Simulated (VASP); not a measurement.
## 3 units of LiF (001) on Pd(100) in VASP

How does 3 units of LiF (001) on Pd(100) behave as a surface?

Calculated with VASP 6.6.1; PBE with D3(BJ); plane waves and PAW (Pd, Li, F).

Report form: the programs' logs are mostly left out.

## Step 1: The structure

The cell holds 10 atoms: 4 Pd, 3 Li and 3 F. Cell: a = 2.850 Å, b = 2.850 Å, c = 29.760 Å, α = 90.0°, β = 90.0°, γ = 90.0°. Vacuum lies along c.

As a file:

```
Pd Li F
1.0
     2.84964    0.00000    0.00000
     0.00000    2.84964    0.00000
     0.00000    0.00000   29.76026
Pd Li F
4 3 3
Direct
  0.50000 0.50000 0.30242
  0.00000 0.00000 0.36595
  0.50000 0.50000 0.42948
  0.00000 0.00000 0.49302
  0.50000 0.50000 0.56217
  0.00000 0.00000 0.62988
  0.50000 0.50000 0.69758
  0.00000 0.00000 0.56217
  0.50000 0.50000 0.62988
  0.00000 0.00000 0.69758
```

## Step 2: Relaxing the slab

All atoms relax at the fixed cell.

Contents of INCAR:

```
SYSTEM = Li3Pd4F3
PREC = Normal
ENCUT = 400
EDIFF = 1E-05
NELM = 120
ISMEAR = -1
SIGMA = 0.1
LREAL = .FALSE.
ALGO = Fast
GGA = PE
IVDW = 12
NBANDS = 42
LASPH = .TRUE.
LORBIT = 11
LWAVE = .FALSE.
LCHARG = .FALSE.
KPAR = 4
IBRION = 2
NSW = 40
ISIF = 2
EDIFFG = -0.03
POTIM = 0.4
MAXMIX = 40
IDIPOL = 3
LDIPOL = .TRUE.
DIPOL = 0.5 0.5 0.537
```

Contents of POSCAR:

```
Li3Pd4F3
1.0
    2.8496403300      0.0000000000      0.0000000000
    0.0000000000      2.8496403300      0.0000000000
    0.0000000000      0.0000000000     29.7602648962
Pd Li F
4 3 3
Direct
    0.5000000000      0.5000000000      0.3024166630
    0.0000000000      0.0000000000      0.3659495305
    0.5000000000      0.5000000000      0.4294823979
    0.0000000000      0.0000000000      0.4930152654
    0.5000000000      0.5000000000      0.5621678757
    0.0000000000      0.0000000000      0.6298756063
    0.5000000000      0.5000000000      0.6975833370
    0.0000000000      0.0000000000      0.5621678757
    0.5000000000      0.5000000000      0.6298756063
    0.0000000000      0.0000000000      0.6975833370
```

Contents of KPOINTS:

```
Automatic mesh
0
Gamma
12 12 1
0 0 0
```

Potentials, in the order of the species: Pd, Li and F (PBE family, release 64).

Run with:

```bash
mpirun -np 4 vasp_std
```

Wall time 7.9 min (4 MPI ranks of AMD EPYC 9R45, shared host); peak memory 1.2 GiB; 32 min of CPU time.

The run keeps the 8 symmetry operations of its start, so it cannot find a distortion of lower symmetry.

Relaxation path (22 of 31):

```csv
step,energy less that of the first step (eV),largest force (eV/Å)
1,0.0000,2.8805
2,-0.3101,0.6027
4,-0.3198,0.6944
5,-0.3681,0.4459
7,-0.3673,0.9631
8,-0.3859,0.3410
10,-0.4056,0.2121
11,-0.4057,0.2393
12,-0.4128,0.1792
14,-0.4180,0.2874
15,-0.4187,0.2173
17,-0.4348,0.1812
18,-0.4415,0.2147
20,-0.4499,0.0797
21,-0.4503,0.0681
22,-0.4504,0.0854
24,-0.4515,0.0523
25,-0.4522,0.0448
27,-0.4524,0.0589
28,-0.4530,0.0399
30,-0.4530,0.0310
31,-0.4532,0.0225
```

The atoms that moved most (Å):

```csv
atom,dx,dy,dz,length
Pd4,0.000,0.000,-0.315,0.315
Pd3,0.000,0.000,-0.276,0.276
Pd2,0.000,0.000,-0.220,0.220
F8,0.000,0.000,0.195,0.195
F10,0.000,0.000,0.177,0.177
Li6,0.000,0.000,0.175,0.175
Pd1,0.000,0.000,-0.170,0.170
Li5,0.000,0.000,0.168,0.168
```

The relaxed structure:

```xyz
10
Lattice="2.8496 0.0000 0.0000 0.0000 2.8496 0.0000 0.0000 0.0000 29.7603" Properties=species:S:1:pos:R:3
Pd    1.4248    1.4248    8.8296
Pd    0.0000    0.0000   10.6709
Pd    1.4248    1.4248   12.5053
Pd    0.0000    0.0000   14.3572
Li    1.4248    1.4248   16.8985
Li    0.0000    0.0000   18.9199
Li    1.4248    1.4248   20.8659
F     0.0000    0.0000   16.9257
F     1.4248    1.4248   18.9054
F     0.0000    0.0000   20.9377
```

Numbers from this step:

| Property | Result |
| --- | --- |
| electronic cycles | 585 |
| electrons | 64 |
| free energy (TOTEN) | -51.0380 eV |
| energy at zero smearing | -50.9099 eV |
| Fermi energy | 0.4627 eV |
| labelled metallic, from the levels on this mesh | yes |
| dipole moment | 0, 0, -0.04800 e·Å |

The run ended after 31 ionic steps, 0.453 eV below its first step, once the forces on the free atoms met EDIFFG = -0.03.

Only the dipole across the slab is computed (IDIPOL = 3); zeros along the plane are no results.

VASP counts the dipole in electrons times Å, so a positive number points the physical dipole along −c.

## Step 3: Potential and states of the slab

A static run writes the electrostatic potential without exchange and correlation (LVHAR), which is flat in the vacuum and gives the level to count from. The dipole correction cancels the field that unlike faces would set up across the vacuum.

Contents of INCAR:

```
SYSTEM = Li3Pd4F3
PREC = Normal
ENCUT = 400
EDIFF = 1E-06
NELM = 120
ISMEAR = -1
SIGMA = 0.1
LREAL = .FALSE.
ALGO = Fast
GGA = PE
IVDW = 12
NBANDS = 56
LASPH = .TRUE.
LORBIT = 11
LWAVE = .FALSE.
LCHARG = .TRUE.
IDIPOL = 3
LDIPOL = .TRUE.
DIPOL = 0.5 0.5 0.537
LVHAR = .TRUE.
LVACPOTAV = .TRUE.
LELF = .TRUE.
NEDOS = 1500
```

Contents of POSCAR:

```
Li3Pd4F3
1.0
    2.8496403300      0.0000000000      0.0000000000
    0.0000000000      2.8496403300      0.0000000000
    0.0000000000      0.0000000000     29.7602648962
Pd Li F
4 3 3
Direct
    0.5000000000      0.5000000000      0.2966915996
    0.0000000000      0.0000000000      0.3585616648
    0.5000000000      0.5000000000      0.4202016388
    0.0000000000      0.0000000000      0.4824297854
    0.5000000000      0.5000000000      0.5678211191
    0.0000000000      0.0000000000      0.6357436633
    0.5000000000      0.5000000000      0.7011339118
    0.0000000000      0.0000000000      0.5687341896
    0.5000000000      0.5000000000      0.6352550695
    0.0000000000      0.0000000000      0.7035448528
```

KPOINTS is that of step 2.

Run with:

```bash
mpirun -np 4 vasp_std
```

Run time: 34 s. Hardware: 4 MPI ranks; peak memory 0.69 GiB.

Numbers from this step:

* electronic cycles: 29
* Fermi energy: 0.4647 eV
* DOS at the Fermi level: 8.203 states/eV/cell
* dipole moment: 0, 0, -0.04824 e·Å
* vacuum levels: 4.42, 5.488 eV
* work functions of the upper and lower face: 3.955, 5.023 eV

The density of states has structure finer than the step of the table below, so its rows give means over 0.5 eV, whole bins alone (the curve runs from -12.0 to 7.92 eV). Peaks (eV: height): total -4.26: 15.9, -0.50: 10.9; Pd s -4.44: 0.788, 0.84: 0.217, 3.62: 0.205, 5.32: 0.258; Pd p 3.71: 0.616, 5.05: 0.520, 6.04: 0.485, 6.93: 0.610; Pd d -3.46: 6.58, -0.50: 9.98; Li s -6.15: 0.193, 6.84: 0.134.

Means over bins of 0.090 eV. Density of states against energy, zero at the Fermi level; means over each step; values in states/eV/cell:

```csv
energy (eV),total,Pd s,Pd p,Pd d,Li s,Li p,F p
-7.5,8.7e-4,6.1e-6,0,0,0,1.8e-5,4.9e-4
-7.0,0.129,0.00382,1.0e-4,3.6e-4,9.6e-4,0.00900,0.0777
-6.5,2.51,0.0734,0.00540,0.0112,0.0520,0.124,1.54
-6.0,5.59,0.208,0.0221,0.0334,0.164,0.185,3.48
-5.5,5.44,0.264,0.0437,0.100,0.112,0.151,3.42
-5.0,8.90,0.461,0.103,1.01,0.0658,0.213,5.23
-4.5,14.7,0.765,0.253,4.35,0.0402,0.179,6.80
-4.0,13.2,0.599,0.307,5.21,0.0114,0.0835,5.09
-3.5,8.21,0.344,0.421,6.14,8.3e-4,0.00831,0.546
-3.0,6.94,0.156,0.343,5.92,2.7e-4,8.7e-4,0.0239
-2.5,8.39,0.179,0.394,7.27,2.0e-4,0.00122,0.0281
-2.0,9.00,0.140,0.375,7.91,3.2e-4,0.00214,0.0413
-1.5,8.64,0.105,0.246,7.75,6.0e-4,0.00302,0.0326
-1.0,9.37,0.120,0.241,8.43,0.00104,0.00331,0.0473
-0.5,10.4,0.144,0.208,9.49,0.00168,0.00341,0.0638
0.0,7.44,0.121,0.126,6.87,0.00174,0.00273,0.0354
0.5,1.86,0.156,0.152,1.33,0.00197,0.00265,0.0181
1.0,1.14,0.172,0.188,0.548,0.00192,0.00318,0.0152
1.5,0.981,0.155,0.227,0.351,0.00236,0.00396,0.0146
2.0,1.41,0.187,0.382,0.450,0.00492,0.00682,0.0183
2.5,1.28,0.165,0.381,0.369,0.00460,0.00647,0.0146
3.0,1.06,0.119,0.295,0.275,0.00770,0.00697,0.0142
3.5,1.77,0.154,0.492,0.352,0.0176,0.0154,0.0260
4.0,1.54,0.0948,0.421,0.249,0.0182,0.0172,0.0233
4.5,1.85,0.101,0.392,0.266,0.0205,0.0234,0.0269
5.0,2.39,0.187,0.489,0.307,0.0224,0.0371,0.0302
5.5,2.64,0.244,0.362,0.265,0.0286,0.0527,0.0352
6.0,3.00,0.238,0.459,0.308,0.0444,0.0667,0.0409
6.5,3.02,0.159,0.420,0.246,0.0910,0.0941,0.0630
7.0,3.74,0.147,0.477,0.269,0.125,0.243,0.109
7.5,3.35,0.108,0.183,0.139,0.0869,0.292,0.102
```

The planar average of the electrostatic potential oscillates, so the rows of the table below give means over windows of 1 Å about each position, cut where the curve ends. Its maxima inside the range that stand out by 2 % of the span (Å: eV): 1.7: 5.03, 9.7: -2.21, 11.6: -2.58, 13.4: -2.12, 15.8: 2.61, 18.0: 2.03, 19.9: 1.88. Its minima: 8.8: -15.2, 10.7: -15.4, 12.5: -15.4, 14.4: -15.2, 17.0: -8.88, 18.9: -8.88, 20.9: -8.64.

Zero at the Fermi level. Planar average of the electrostatic potential against height; means over each step:

| height (Å) | planar average of the electrostatic potential (eV) |
| --- | --- |
| 0 | 3.96 |
| 1 | 4.40 |
| 2 | 5.03 |
| 3 | 5.03 |
| 4 | 5.03 |
| 5 | 5.03 |
| 6 | 5.00 |
| 7 | 4.60 |
| 8 | -2.10 |
| 9 | -12.3 |
| 10 | -6.97 |
| 11 | -11.2 |
| 12 | -8.98 |
| 13 | -8.92 |
| 14 | -10.5 |
| 15 | -5.60 |
| 16 | 1.36 |
| 17 | -6.11 |
| 18 | 0.789 |
| 19 | -6.06 |
| 20 | 0.744 |
| 21 | -5.79 |
| 22 | 2.99 |
| 23 | 3.92 |
| 24 | 3.95 |
| 25 | 3.96 |
| 26 | 3.96 |
| 27 | 3.96 |
| 28 | 3.96 |
| 29 | 3.96 |

Density of states in the PAW spheres, an atom over height of the layer and energy from the Fermi level.

Ten even steps from '0' (0.00 states/eV) to '9' (2.99 states/eV), each cell a mean:
```
1111000
5665000
9779000
9659000
9557000
8458000
8559000
6667000
4775000
4554000
5665000
3663014
2772235
1551343
0110322
0000211
0000221
0000220
0000000
0000000
0000000
0000000
```
Columns: height of the layer (Å) from 8.8 to 20.9 (not evenly spaced); rows upwards: energy from the Fermi level (eV) from -7.9 to 0.5.

Valence density in the ca plane at fractional y = 0.000, with atoms of Pd and Li and F within 0.2 Å of it. It is the smooth field of the valence electrons, not physical close to the nuclei.

Ten steps, logarithmic in the rise over the least value, from '0' (0 e/Å³) to '9' (11 e/Å³), each cell a mean:
```
00111257876321124688642369963100013699631000
01112235664322223566531246642000002466420000
01122223433222222343311122221000001222200000
01222222222222222222210011100001000011000000
01222222332222222233211011110000000111100000
01122234553222223455421134431000001344310000
00111246775321124677631257852100012578520000
00111257886421124788742379973100013799731000
```
Columns run along c (16.0 Å, from fractional 0.26 to 0.79 of the cell), rows up along a (2.8 Å). Atoms in or near the plane, at fractional coordinates: Pd at (0.36, 0.00), Pd at (0.48, 0.00), Li at (0.64, 0.00), F at (0.57, 0.00), F at (0.70, 0.00).

ELF in the ca plane at fractional y = 0.000, with atoms of Pd and Li and F within 0.2 Å of it. It is the smooth field of the valence electrons, not physical close to the nuclei.

Ten even steps from '0' (0.00) to '9' (0.80), each cell a mean:
```
22330002221223000221698995000038989964200000
22222122222223212220489972000015999854300000
22222332222222223210145420000001555322000000
22222222222222222210000000000000001001000000
22222222222222222210012210000000233222000000
22222222222222222310378851000004788633000000
22231002222223100221699994000027999964100000
22320002321222000121797896100049978974100000
```
Columns run along c (16.0 Å, from fractional 0.30 to 0.84 of the cell), rows up along a (2.8 Å). Atoms in or near the plane, at fractional coordinates: Pd at (0.36, 0.00), Pd at (0.48, 0.00), Li at (0.64, 0.00), F at (0.57, 0.00), F at (0.70, 0.00).

Electrostatic potential energy in the ca plane at fractional y = 0.000, with atoms of Pd and Li and F within 0.2 Å of it. With pseudopotentials it is smooth inside the atoms' cores, unlike the true potential.

Ten even steps from '0' (-60 eV) to '9' (5 eV), each cell a mean:
```
99840004899995000389951389866799512899999999
99973237999997423699997899988899978999999999
99998789999999877999999999999999999999999999
99999999999999999999999999999999999999999999
99999899999999989999999999999999999999999999
99985468999998645899999999988999999999999999
99851015999996201589973599876899735999999999
99830003899984000389930179755789301799999999
```
Columns run along c (16.0 Å, from fractional 0.30 to 0.84 of the cell; values clipped at the 3rd and 97th percentile), rows up along a (2.8 Å). Atoms in or near the plane, at fractional coordinates: Pd at (0.36, 0.00), Pd at (0.48, 0.00), Li at (0.64, 0.00), F at (0.57, 0.00), F at (0.70, 0.00).

The map of layer states is cut here 0.5 eV above the Fermi level, so it leaves out the states above that.

The vacuum level lies 3.96 eV above the Fermi level at the upper face; the two faces differ by 1.07 eV, the step that the slab's dipole of -0.048 e·Å makes.

VASP counts the dipole in electrons times Å, so a positive number points the physical dipole along −c.

The program found no field-free point at its default tolerance, but its printed level agrees with the flat part of the planar average.

On this mesh the fine structure of the density of states is sampling noise, and high empty states may be cut by the number of bands.

## Step 4: The slab in a field, field -0.1

A field across the slab, with the atoms held, gives the electronic response: the dipole changes linearly with the field, and the energy has a linear term from the slab's own dipole and a quadratic one from its polarisability.

Contents of INCAR:

```
SYSTEM = Li3Pd4F3
PREC = Normal
ENCUT = 400
EDIFF = 1E-06
NELM = 120
ISMEAR = -1
SIGMA = 0.1
LREAL = .FALSE.
ALGO = Fast
GGA = PE
IVDW = 12
NBANDS = 42
LASPH = .TRUE.
LORBIT = 11
LWAVE = .FALSE.
LCHARG = .FALSE.
KPAR = 4
IDIPOL = 3
LDIPOL = .TRUE.
DIPOL = 0.5 0.5 0.537
EFIELD = -0.1
LVHAR = .TRUE.
```

POSCAR is that of step 3.

KPOINTS is that of step 3.

Run with:

```bash
mpirun -np 4 vasp_std
```

Wall time 23 s (4 MPI ranks); peak memory 1.1 GiB; 90 s of CPU time.

This step gave:

```yaml
electronic_cycles: 28
free_energy_toten: -51.0454 eV
energy_at_zero_smearing: -50.9173 eV
fermi_energy: 0.275 eV
dipole_moment: 0, 0, -0.1008 e·Å
```

The planar average of the electrostatic potential oscillates, so the rows of the table below give means over windows of 1 Å about each position, cut where the curve ends. Its maxima inside the range that stand out by 2 % of the span (Å: eV): 6.2: 4.88, 9.7: -2.21, 11.6: -2.58, 13.4: -2.12, 15.8: 2.64, 18.0: 2.14, 19.9: 2.10. Its minima: 1.5: 4.45, 8.8: -15.2, 10.7: -15.4, 12.5: -15.4, 14.4: -15.2, 17.0: -8.82, 18.9: -8.72, 20.9: -8.38.

Zero at the Fermi level. The planar average of the electrostatic potential by height; means over each step:

```
height (Å)  planar average of the electrostatic potential (eV)
         0                                                5.06
         1                                                4.83
         2                                                4.50
         3                                                4.60
         4                                                4.70
         5                                                4.80
         6                                                4.87
         7                                                4.56
         8                                               -2.10
         9                                               -12.3
        10                                               -6.97
        11                                               -11.2
        12                                               -8.98
        13                                               -8.92
        14                                               -10.5
        15                                               -5.60
        16                                                1.39
        17                                               -6.04
        18                                               0.905
        19                                               -5.90
        20                                               0.958
        21                                               -5.53
        22                                                3.30
        23                                                4.32
        24                                                4.45
        25                                                4.56
        26                                                4.66
        27                                                4.76
        28                                                4.86
        29                                                4.96
```

Force by atom:

```
atom  x (eV/Å)  y (eV/Å)  z (eV/Å)    size
 Pd1    0.0000    0.0000    0.0043  0.0043
 Pd2    0.0000    0.0000    0.0164  0.0164
 Pd3    0.0000    0.0000   -0.0183  0.0183
 Pd4    0.0000    0.0000    0.0052  0.0052
 Li5    0.0000    0.0000    0.0458  0.0458
 Li6    0.0000    0.0000    0.0446  0.0446
 Li7    0.0000    0.0000    0.0561  0.0561
  F8    0.0000    0.0000   -0.0624  0.0624
  F9    0.0000    0.0000   -0.0564  0.0564
 F10    0.0000    0.0000   -0.0351  0.0351
```

Energy at zero smearing: -50.91732 eV.

## Step 5: The slab in a field, field 0.1

INCAR: that of step 4 with these lines changed.

```diff
@@ -20,3 +20,3 @@
 DIPOL = 0.5 0.5 0.537
-EFIELD = -0.1
+EFIELD = 0.1
 LVHAR = .TRUE.
```

POSCAR is that of step 4.

KPOINTS is that of step 4.

Run with:

```bash
mpirun -np 4 vasp_std
```

Elapsed: 23 s, on 4 MPI ranks; peak memory 1.1 GiB.

This step gave:

```
free energy (TOTEN)     : -51.0358 eV
energy at zero smearing : -50.9078 eV
Fermi energy            : 0.6538 eV
dipole moment           : 0, 0, 0.004143 e·Å
```

The planar average of the electrostatic potential oscillates, so the rows of the table below give means over windows of 1 Å about each position, cut where the curve ends. Its maxima inside the range that stand out by 2 % of the span (Å: eV): 1.5: 5.61, 9.7: -2.21, 11.6: -2.58, 13.4: -2.12, 15.8: 2.59, 18.0: 1.91, 19.9: 1.67, 22.9: 3.53. Its minima: 8.8: -15.2, 10.7: -15.4, 12.5: -15.4, 14.4: -15.2, 17.0: -8.95, 18.9: -9.04, 20.9: -8.89.

Zero at the Fermi level. Table of planar average of the electrostatic potential by height; means over each step:

| height (Å) | planar average of the electrostatic potential (eV) |
| --- | --- |
| 0 | 2.86 |
| 1 | 3.96 |
| 2 | 5.56 |
| 3 | 5.46 |
| 4 | 5.36 |
| 5 | 5.26 |
| 6 | 5.13 |
| 7 | 4.65 |
| 8 | -2.10 |
| 9 | -12.3 |
| 10 | -6.96 |
| 11 | -11.2 |
| 12 | -8.98 |
| 13 | -8.92 |
| 14 | -10.5 |
| 15 | -5.60 |
| 16 | 1.32 |
| 17 | -6.18 |
| 18 | 0.673 |
| 19 | -6.22 |
| 20 | 0.529 |
| 21 | -6.05 |
| 22 | 2.67 |
| 23 | 3.52 |
| 24 | 3.45 |
| 25 | 3.36 |
| 26 | 3.26 |
| 27 | 3.16 |
| 28 | 3.06 |
| 29 | 2.96 |

Force by atom:

```csv
atom,x (eV/Å),y (eV/Å),z (eV/Å),size
Pd1,0.0000,0.0000,0.0044,0.0044
Pd2,0.0000,0.0000,0.0167,0.0167
Pd3,0.0000,0.0000,-0.0189,0.0189
Pd4,0.0000,0.0000,-0.0193,0.0193
Li5,0.0000,0.0000,-0.0389,0.0389
Li6,0.0000,0.0000,-0.0593,0.0593
Li7,0.0000,0.0000,-0.0437,0.0437
F8,0.0000,0.0000,0.0471,0.0471
F9,0.0000,0.0000,0.0472,0.0472
F10,0.0000,0.0000,0.0647,0.0647
```

Energy at zero smearing: -50.90780 eV.

## Step 6: Derived quantities

This step: slab, PBE + D3(BJ); plane waves and PAW (VASP 6.6.1).

This step runs nothing: it gathers the runs above.

Numbers from this step:

```yaml
polarisability_per_area_of_the_slab_or_monolayer: 0.9303 Å
```

VASP counts both for electrons: a positive EFIELD is a field along -c, and a positive dipole, in electrons times A, points along -c. Field, by row:

```
EFIELD (eV/Å)  dipole along z (e Å)  energy change (eV)
         -0.1               -0.1008           -0.007382
            0              -0.04824                   0
          0.1              0.004143            0.002138
```

The polarisability is the slope of the dipole against the field, as a volume for each unit of area.

## Step 7: Slab, other settings

This step: PBE with D3(BJ); plane waves and PAW (Pd, Li, F) (VASP 6.6.1).

The run is repeated with some settings moved, to see what they change.

INCAR: that of step 5 with these lines changed.

```diff
@@ -2,3 +2,3 @@
 PREC = Normal
-ENCUT = 400
+ENCUT = 200
 EDIFF = 1E-06
@@ -20,3 +20,3 @@
 DIPOL = 0.5 0.5 0.537
-EFIELD = 0.1
 LVHAR = .TRUE.
+LVACPOTAV = .TRUE.
```

POSCAR is that of step 5.

KPOINTS is that of step 5.

Run with:

```bash
mpirun -np 4 vasp_std
```

The job ended after 12 s (4 MPI ranks; peak memory 0.73 GiB; 46 s of CPU time).

Settings moved on purpose: ENCUT = 200. The run ended without an error; the comparison shows what it cost.

Against the run that it repeats, NBANDS also differs.

The two runs compared:

| quantity | this run | the run it repeats | difference |
| --- | --- | --- | --- |
| energy at zero smearing (eV) | -49.114 | -50.910 | 1.80 |
| free energy (TOTEN) (eV) | -49.245 | -51.038 | 1.79 |
| Fermi energy (eV) | 0.2526 | 0.4647 | -0.212 |
| electronic cycles | 34 | 29 | 5 |

The total energy moves by 179.6 meV an atom.

## Step 8: What came out

| Property | Result |
| --- | --- |
| work function of the slab | 3.96 eV |
| polarisability per area of the slab or monolayer | 0.930 Å |

The work function is 3.96 eV at the upper face and 5.02 eV at the lower. The atom that ends on top (F) moved outwards by 0.18 Å, counted from the mean of all atoms. The cell in the plane was kept as given and was not relaxed here.

[Lines on the potential files, build, host, timing and source positions are cut from VASP's logs without a mark.]

[Logs are printed without paths, hosts, clocks, repeated set-up lines and the standing remarks that a program may print on its own settings, such as how far it seeks lower states.]

[Hosts, paths, dates, database ids (printed as entryN), source tags and the programs' standing remarks are cut or masked in the printed files.]

[In band tables of VASP the shares of atoms and orbitals are scaled to a sum of 1 inside the atoms' spheres.]

[Runs that stopped without an error message from VASP are left out.]
